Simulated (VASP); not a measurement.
Given:

```
SrSe
1.0
    0.00000     3.10192     3.10192
    3.10192     0.00000     3.10192
    3.10192     3.10192     0.00000
Sr Se
1 1
Direct
  0.00000   0.00000   0.00000
  0.50000   0.50000   0.50000
```

These are PBEsol GGA, VASP's PBE PAW potentials (set 64) (plane waves; VASP) values and carry that method's errors. Numerical set-up: 400 eV cut-off, Gaussian smearing of 0.050 eV, potentials Sr_sv Se.

### Question
Predict the band gap (along the path) with the smallest direct gap where there is one.

### Answer

```yaml
band gap (along the path): 2.02 eV
smallest direct gap (along the path): 2.62 eV
```

Total energies compare only between runs with the same potentials, cut-off and functional.

The compound is SrSe in the rock salt structure. It was relaxed first.
